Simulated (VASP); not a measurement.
# SnSeS in VASP: a series of runs

Runs on SnSeS. Level: PBE+D3(BJ). Tasks: single point.

Program: VASP 6.6.1. These are calculated values, not measurements. Logs are shortened: lines on timing, memory, paths and dates and some standing lists are left out, and cuts for length are marked.

## Step 1: The slab as given

The cell holds a slab with vacuum, 3 atoms: a = 3.768 Å, b = 3.768 Å, c = 32.000 Å, α = 90.00°, β = 90.00°, γ = 120.00°.

The cell was built by a generator and needn't be a form met in nature.

## Step 2: Single point, PBE+D3(BJ)

INCAR reads:

```
SYSTEM = SnSeS
PREC = Accurate
ENCUT = 520
EDIFF = 1E-6
ISMEAR = 0
SIGMA = 0.01
LREAL = .FALSE.
LASPH = .TRUE.
NELM = 100
ALGO = Fast
ISIF = 2
LWAVE = .FALSE.
LCHARG = .TRUE.
LDIPOL = .TRUE.
IDIPOL = 3
DIPOL = 0.5 0.5 0.500
GGA = PE
IVDW = 12
LELF = .TRUE.
LVHAR = .TRUE.
LVACPOTAV = .TRUE.
NBANDS = 20
```

KPOINTS reads:

```
Automatic mesh
0
G
  12 12 1
  0 0 0
```

POSCAR reads:

```
SnSeS
1.0
    3.7680000000      0.0000000000      0.0000000000
   -1.8840000000      3.2631837215      0.0000000000
    0.0000000000      0.0000000000     32.0000000000
Sn S Se
1 1 1
Direct
    0.0000000000      0.0000000000      0.5019334797
    0.3333333333      0.6666666667      0.5566638381
    0.3333333333      0.6666666667      0.4416638381
```

Potentials or basis: VASP PAW PBE potentials, release 64 (Sn_d, S, Se).

Launch:

```console
$ cat potpaw_PBE.64/Sn_d/POTCAR potpaw_PBE.64/S/POTCAR potpaw_PBE.64/Se/POTCAR > POTCAR
$ mpirun -np 1 vasp_std > vasp.out
```

OUTCAR:

```text
SYSTEM = SnSeS
   PREC = Accurate
   ENCUT = 520
   EDIFF = 1E-6
   ISMEAR = 0
   LREAL = .FALSE.
   LASPH = .TRUE.
   NELM = 100
   ISIF = 2
   GGA = PE
   IVDW = 12
 IVDW          = 12

 ion  position               nearest neighbor table
   1  0.000  0.000  0.502-   2 2.79   2 2.79   2 2.79   3 2.91   3 2.91   3 2.91
   2  0.333  0.667  0.557-   1 2.79   1 2.79   1 2.79
   3  0.333  0.667  0.442-   1 2.91   1 2.91   1 2.91

  LATTYP: Found a hexagonal cell.
 ALAT       =     3.7680000000
 C/A-ratio  =     8.4925690021

  Lattice vectors:

 A1 = (   3.7680000000,   0.0000000000,   0.0000000000)
 A2 = (  -1.8840000000,   3.2631837215,   0.0000000000)
 A3 = (   0.0000000000,   0.0000000000,  32.0000000000)

Analysis of symmetry for initial positions (statically):
=====================================================================
 Subroutine PRICEL returns:
 Original cell was already a primitive cell.

 Routine SETGRP: Setting up the symmetry group for a
 hexagonal supercell.

 Subroutine GETGRP returns: Found  6 space group operations
 (whereof  6 operations were pure point group operations)
 out of a pool of 24 trial point group operations.

The static configuration has the point symmetry C_3v.

Analysis of symmetry for dynamics (positions and initial velocities):
=====================================================================
 Subroutine PRICEL returns:
 Original cell was already a primitive cell.

 Routine SETGRP: Setting up the symmetry group for a
 hexagonal supercell.

 Subroutine GETGRP returns: Found  6 space group operations
 (whereof  6 operations were pure point group operations)
 out of a pool of 24 trial point group operations.

The dynamic configuration has the point symmetry C_3v.

 Subroutine INISYM returns: Found  6 space group operations
 (whereof  6 operations are pure point group operations),
 and found     1 'primitive' translations

----------------------------------------------------------------------------------------

                                     Primitive cell

  volume of cell :     393.4616

  direct lattice vectors                    reciprocal lattice vectors
     3.768000000  0.000000000  0.000000000     0.265392781  0.153224594  0.000000000
    -1.884000000  3.263183721  0.000000000     0.000000000  0.306449187  0.000000000
     0.000000000  0.000000000 32.000000000     0.000000000  0.000000000  0.031250000

  length of vectors
     3.768000000  3.768000000 32.000000000     0.306449187  0.306449187  0.031250000

  position of ions in fractional coordinates (direct lattice)
     0.000000000  0.000000000  0.501933480
     0.333333333  0.666666667  0.556663838
[... 81 lines left out ...]
   POTIM  = 0.5000    time-step for ionic-motion
   TEBEG  =    0.0;   TEEND  =   0.0 temperature during run
   PSTRESS=    0.0 pullay stress
   NELECT =      26.0000    total number of electrons
   NUPDOWN=      -1.0000    fix difference up-down
   EMIN   =  10.00;   EMAX   =-10.00  energy-range for DOS
   EFERMI =   0.00;   METHOD = LEGACY
   ISMEAR =     0;   SIGMA  =   0.01  broadening in eV -4-tet -1-fermi 0-gaus
   EFERMI_NEDOS =   21; number of points for ismear=-14 and -15
   IALGO  =     68    algorithm
   IMIX   =      4    mixing-type and parameters
     AMIX     =   0.40;   BMIX     =  1.00
     AMIX_MAG =   1.60;   BMIX_MAG =  1.00
  volume/ion in A,a.u.               =     131.15       885.07
  Fermi-wavevector in a.u.,A,eV,Ry     =   0.661858  1.250731  5.960123  0.438057
  Thomas-Fermi vector in A             =   1.734748
   LORBIT       =      0    0 simple, 1 ext, 2 COOP (PROOUT), +10 PAW based schemes
   GGA     = PE    functional components
   LHFCALC =     F    Hartree Fock is set to
   AEXX    =    0.0000 exact exchange contribution
   IVDW    =    12    specifies the selected vdW correction
   LEPSILON=     F    determine dielectric tensor
   LRPA    =     F    only Hartree local field effects (RPA)
 non-spin polarized calculation
 RMM-DIIS sequential band-by-band and
 Gauss-broadening in eV      SIGMA  =   0.01
  energy-cutoff  :      520.00
  volume of cell :      393.46
 maximum number of plane-waves:     10647
 NGX is ok and might be reduce to    28
   NGX = 13   NGY = 13   NGZ =119

 dipolmoment           0.000000      0.000000     -0.004319 electrons x Angstroem

 number of electron      25.9999993 magnetization

 dipolmoment           0.000000      0.000000      0.031423 electrons x Angstroem

 Free energy of the ion-electron system (eV)
  ---------------------------------------------------
  ext. energy  EPLUGINS =         0.00000000
  ---------------------------------------------------
  free energy    TOTEN  =       -11.35226347 eV

  energy without entropy =      -11.35211622  energy(sigma->0) =      -11.35218985

 E-fermi :  -3.8567     XC(G=0):  -2.2479

 val. band max:       -3.8635398430   @ k =   0.4167  -0.0000   0.0000
 cond. band min:      -3.8247667590   @ k =   0.4167   0.0833   0.0000
 fundamental gap:      0.0387730840
 Fermi energy:        -3.8566993179

 k-point     1 :       0.0000    0.0000    0.0000
  band No.  band energies     occupation
      1     -25.5123      2.00000
      2     -25.5123      2.00000
      3     -25.4264      2.00000
      4     -25.4153      2.00000
      5     -25.4153      2.00000
      6     -16.9708      2.00000
[... 426 lines left out ...]
     19       4.6546      0.00000
     20       4.7880      0.00000

------------------------ aborting loop because EDIFF is reached ----------------------------------------

 Edisp (eV)   -0.66806

 E8    (eV) :    -0.3019

  FORCE on cell =-STRESS in cart. coord.  units (eV):
  Direction    XX          YY          ZZ          XY          YZ          ZX
  --------------------------------------------------------------------------------------
  -------------------------------------------------------------------------------------
  Total      -2.38858    -2.38858    -5.93006    -0.00000    -0.00000     0.00000
  in kB      -9.72630    -9.72630   -24.14721    -0.00000    -0.00000     0.00000
  external pressure =      -14.53 kB  Pullay stress =        0.00 kB

 VOLUME and BASIS-vectors are now :
 -----------------------------------------------------------------------------
  energy-cutoff  :      520.00
  volume of cell :      393.46
      direct lattice vectors                 reciprocal lattice vectors
     3.768000000  0.000000000  0.000000000     0.265392781  0.153224594  0.000000000
    -1.884000000  3.263183721  0.000000000     0.000000000  0.306449187  0.000000000
     0.000000000  0.000000000 32.000000000     0.000000000  0.000000000  0.031250000

 POSITION                                       TOTAL-FORCE (eV/Angst)
 -----------------------------------------------------------------------------------
      0.00000      0.00000     16.06187         0.000000     -0.000000      0.324532
     -0.00000      2.17546     17.81324        -0.000000      0.000000     -1.776700
     -0.00000      2.17546     14.13324        -0.000000     -0.000000      1.452168
 -----------------------------------------------------------------------------------
    total drift:                               -0.000000     -0.000000     -0.000419

  FREE ENERGIE OF THE ION-ELECTRON SYSTEM (eV)
  ---------------------------------------------------
  free  energy   TOTEN  =       -12.0203257048 eV

  energy  without entropy=      -12.0201784576  energy(sigma->0) =      -12.02025208

 vacuum level on the upper side and lower side of the slab         2.222         1.760
```

OSZICAR:

```text
N       E                     dE             d eps       ncg     rms          rms(c)
DAV:   1     0.171024771808E+03    0.17102E+03   -0.10250E+04   912   0.952E+02
DAV:   2     0.110074408073E+02   -0.16002E+03   -0.15643E+03  1008   0.203E+02
DAV:   3    -0.111878088393E+02   -0.22195E+02   -0.22091E+02   992   0.839E+01
[... 13 lines left out ...]
RMM:  17    -0.113522500956E+02   -0.74260E-05   -0.78310E-07   722   0.539E-03    0.132E-03
RMM:  18    -0.113522579814E+02   -0.78858E-05   -0.10266E-06   750   0.488E-03    0.557E-04
RMM:  19    -0.113522612981E+02   -0.33168E-05   -0.50970E-07   688   0.418E-03    0.319E-04
RMM:  20    -0.113522627186E+02   -0.14205E-05   -0.57083E-07   596   0.392E-03    0.436E-04
RMM:  21    -0.113522634702E+02   -0.75160E-06   -0.65608E-07   513   0.389E-03
   1 F= -.12020326E+02 E0= -.12020252E+02  d E =-.147247E-03
```

It took 2.3 min on 1 thread of AMD EPYC 9R45 (Zen 5), shared host; peak memory 0.52 GiB.

What came out:

```yaml
Free_energy: -12.0203 eV
Largest_force: 1.777 eV/Å
Band_gap_on_the_k_mesh: none (metal or under the smearing width)
Dispersion_energy_per_atom: -0.223 eV
Work_function_of_the_upper_face: 6.08 eV
Work_function_of_the_lower_face: 5.62 eV
```

Forces in eV/Å, atoms in the order of the input:
```
Sn   0.000  0.000  0.325
S    0.000  0.000 -1.777
Se   0.000  0.000  1.452
```

Levels at points of the mesh, in eV from the Fermi level:
| k point | band 10 | band 11 | band 12 | band 13 | band 14 | band 15 | band 16 | band 17 |
| --- | --- | --- | --- | --- | --- | --- | --- | --- |
| (0.00, 0.00, 0.00) | -0.69 | -0.69 | 0.13 | 0.13 | 0.50 | 3.69 | 4.48 | 4.48 |
| (0.50, 0.00, 0.00) | -3.64 | -1.82 | -0.80 | -0.62 | -0.18 | 2.29 | 4.07 | 4.53 |

## Step 3: Single point, PBE+D3(BJ)

This run uses another cell than the first one, of 124.42 Å³/atom, 0.949 times its volume.

INCAR reads:

```
  ALGO = Fast
  DIPOL = 0.5 0.5 0.500
  EDIFF = 1E-7
  ENCUT = 520
  GGA = PE
  IDIPOL = 3
  ISIF = 2
  ISMEAR = 0
  IVDW = 12
  LASPH = T
  LCHARG = F
  LDIPOL = T
  LREAL = F
  LWAVE = F
  NBANDS = 20
  NELM = 100
  PREC = Accurate
  SIGMA = 0.01
```

KPOINTS reads:

```
k-points
0
Gamma
  12 12 1
```

POSCAR reads:

```
SnSeS
1.0
    3.6700000000      0.0000000000      0.0000000000
   -1.8350000000      3.1783132319      0.0000000000
    0.0000000000      0.0000000000     32.0000000000
Sn S Se
1 1 1
Direct
    0.0000000000      0.0000000000      0.5016723205
    0.3333333333      0.6666666667      0.5512419631
    0.3333333333      0.6666666667      0.4470857131
```

Potentials or basis: VASP PAW PBE potentials, release 64 (Sn_d, S, Se).

Launch:

```console
$ cat potpaw_PBE.64/Sn_d/POTCAR potpaw_PBE.64/S/POTCAR potpaw_PBE.64/Se/POTCAR > POTCAR
$ mpirun -np 1 vasp_std > vasp.out
```

Run time: 3.2 min. Hardware: 1 thread of AMD EPYC 9R45 (Zen 5), shared host; peak memory 0.5 GiB.

It converged, with:

```
Free energy                : -12.4113 eV
Largest force              : 0.015 eV/Å
Band gap on the k mesh     : 0.16 eV, indirect (least direct gap 0.61 eV)
Dispersion energy per atom : -0.245 eV
```

Forces in eV/Å, atoms in the order of the input:
```
Sn   0.000  0.000  0.015
S    0.000  0.000 -0.003
Se   0.000  0.000 -0.013
```

Levels at points of the mesh, in eV from the valence-band top:
```csv
k point,band 11,band 12,band 13,band 14,band 15,band 16
"(0.00, 0.00, 0.00)",-1.20,0.00,0.00,0.61,3.90,4.40
"(0.50, 0.00, 0.00)",-2.58,-0.84,-0.68,0.16,2.28,4.18
```

Caveat: spin-orbit coupling is left out, which moves the levels of the heavy elements.
